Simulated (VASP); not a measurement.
Given:

```
CdTe
1.0
    0.00000     3.30410     3.30410
    3.30410     0.00000     3.30410
    3.30410     3.30410     0.00000
Cd Te
1 1
Cartesian
  0.00000   3.30410   3.30410
  1.65205   1.65205   1.70205
```

All values below come from PBE GGA, VASP's PBE PAW potentials (set 64) (plane waves; VASP). Settings: 480 eV cut-off, 6×6×6 Γ-centred mesh, Gaussian smearing of 0.050 eV, potentials Cd Te.

Unless said otherwise, spin-orbit coupling is left out, though it shifts the bands of the heavy elements here.

Q: What does the run give for the energy per atom (σ→0), largest force, band gap (on the k-mesh) with the smallest direct gap where there is one?

A: 
* **band gap (on the k-mesh)**: 0.56 eV
* **smallest direct gap (on the k-mesh)**: 0.56 eV
* **energy per atom (σ→0)**: -2.401 eV/atom
* **largest force**: 0.00374 Ha/bohr

The compound is CdTe in the zinc blende structure. This cell was strained or had an atom moved on purpose.
